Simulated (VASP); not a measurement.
MnF2 (rutile): the band gap from VASP (plane waves, PAW) at several levels of theory. Gaps are without spin-orbit coupling. Each level names its cell: its own relaxed one, PBE's, or the starting one. A gap is the smallest over the k-mesh and a band path; hybrids may have named points in place of the path, and GW has the mesh alone.

| level | band gap (eV) |
|---|---|
| LDA (own cell) | 1.62 |
| PBE (own cell) | 2.26 |
| PBE+U (U = 3.9 eV on Mn, own cell) | 3.55 |
| PBEsol (own cell) | 2.05 |
| SCAN (own cell) | 2.89 |
| r2SCAN (own cell) | 3.01 |

The cell of the LDA (own cell) run:

```
CELL_PARAMETERS angstrom
      4.75807     0.00000     0.00000
      0.00000     4.75807     0.00000
      0.00000     0.00000     3.22519
ATOMIC_POSITIONS crystal
  Mn 0.00000 0.00000 0.00000
  Mn 0.50000 0.50000 0.50000
  F  0.30225 0.30225 0.00000
  F  0.80225 0.19775 0.50000
  F  0.19775 0.80225 0.50000
  F  0.69775 0.69775 0.00000
```
Starting moments (μB, in the order of the record's atoms Mn Mn F F F F): 4.4 -4.4 0.0 0.0 0.0 0.0.

Only levels that ran to the end are used. Left out are those held back, those with too coarse a band path, GW runs whose mesh misses a band edge, hybrids' fits of cells that aren't cubic and levels without matching references; a question may draw on a part of the rest.

The compound is MnF2 in the rutile structure.
